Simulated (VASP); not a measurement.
A 63-atom supercell of SiC (zinc blende) holds Mo on the Si site with a neighbouring C vacancy in charge state -1. It is relaxed twice, with the total moment held at 1 and at 3 μB. Level of theory: PBE GGA, VASP's PBE PAW potentials (set 64) (plane waves; VASP). Run with PREC = Normal, LREAL = Auto, ISYM = 0, NELECT = 255.0, EDIFF = 1E-5, 400 eV cut-off, 1×1×1 Γ-centred mesh, Gaussian smearing of 0.050 eV, potentials Si C Mo.

The cell is charged, with a uniform compensating background. The supercell is sampled at Γ alone, which is coarse: total energies, pressure and levels can be off, energies of defects by several tenths of an eV.

Q: Which spin state lies lower, and by how much?

A: The state with 1 μB lies lower, by 0.24 eV.

The cell is a supercell with a defect, built from SiC (zinc blende).
